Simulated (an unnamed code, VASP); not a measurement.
Given: the input of a run of VASP 6.6.1 on Ti2O.

Contents of INCAR:

```
SYSTEM = Ti2O
ALGO = Normal
EDIFF = 1E-7
ENCUT = 520
GGA = PS
ISIF = 2
ISMEAR = -1
LASPH = .TRUE.
LCHARG = .FALSE.
LREAL = .FALSE.
LWAVE = .FALSE.
NBANDS = 22
NELM = 80
PREC = Accurate
SIGMA = 0.05
```

Contents of KPOINTS:

```
k-points
0
G
  10 10 6
  0 0 0
```

POSCAR

```
Ti2O
1.0
    2.8799438119      0.0000000000      0.0000000000
   -1.4399719060      2.4941045026      0.0000000000
    0.0000000000      0.0000000000      4.6493030025
Ti O
2 1
Direct
    0.3333333333      0.6666666667      0.7212600000
    0.6666666667      0.3333333333      0.2787400000
    0.0000000000      0.0000000000      0.0000000000
```

Potentials or basis: VASP PAW PBE potentials, release 64 (Ti_sv, O).

Launch:

```console
$ cat potpaw_PBE.64/Ti_sv/POTCAR potpaw_PBE.64/O/POTCAR > POTCAR
$ mpirun -np 1 vasp_std > vasp.out
```

Set up the same calculation for the unnamed code. Potentials there: unnamed-code PAW.

As run (the cutoff follows the program's own potentials):

Contents of input.yaml:

```yaml
crystal:
  lattice:
    - [2.8799438119, 0.0, 0.0]
    - [-1.439971906, 2.4941045026, 0.0]
    - [0.0, 0.0, 4.6493030025]
  atoms:
    - { symbol: Ti, position: [0.3333333333, 0.6666666667, 0.72126] }
    - { symbol: Ti, position: [0.6666666667, 0.3333333333, 0.27874] }
    - { symbol: O, position: [0.0, 0.0, 0.0] }
hamiltonian:
  xc: pbesol
  pseudopotentials: { kind: paw }
kpoints:
  mp_grid: { grid: [10, 10, 6] }
scf:
  occupations: { method: fermi_dirac, width: 0.05 }
output:
  forces: true
  stress: true
  eigenvalues: true
```

Potentials or basis: unnamed-code PAW.

Run with:

```sh
$ dft run input.yaml --threads 1 --pin off --max-ram 3584MiB --backend cpu --events-out ev --progress --plain --runs-dir out
```

Both were run:

|  | VASP | unnamed code | unnamed code less VASP |
| --- | --- | --- | --- |
| gap on the k mesh at the Fermi level (eV) | none | none | - |
| pressure (GPa) | 14.3 | 14.1 | -0.26 |
| largest component of the traceless stress (GPa) | 3.92 | 3.89 | -0.024 |
| rms of the force components (eV/Å) | 0.615 | 0.641 | +0.0266 |

Atom by atom the forces differ by 0.027 eV/Å (rms over components). A gap of «none» marks a metal or a gap that the smearing closes.

Caveats: semilocal functionals often make such compounds metallic where correlation or magnetic order opens a gap, which also shifts bond lengths; the PAW data sets were made with another functional, which shifts forces and pressure a little (VASP); the pressure holds a Pulay correction of +0.4 GPa for the finite cutoff (unnamed code); the PAW data sets come from PBE, with cores solved anew for the run's functional, which leaves a small shift of forces and pressure (unnamed code); forces of over 1 eV/Å show positions far from the minimum, so gaps and moduli don't describe the material at rest (unnamed code).

How long it took:

|  | VASP | unnamed code |
| --- | --- | --- |
| wall time | not given | 2.1 s |
| run on | 1 core | 1 thread |
| processor | Intel Xeon 6975P-C (Granite Rapids) | Intel Xeon at 2.3 GHz |
| launch command | `mpirun -np 1 vasp_std > vasp.out` | `dft run input.yaml --threads 1 --pin off --max-ram 3584MiB --backend cpu --events-out ev --progress --plain --runs-dir out` |

Each time is that of a single run on a host shared with other jobs, which can slow it. A run may also have computed things that aren't shown. The unnamed code was a development build. These times show the scale of the cost.
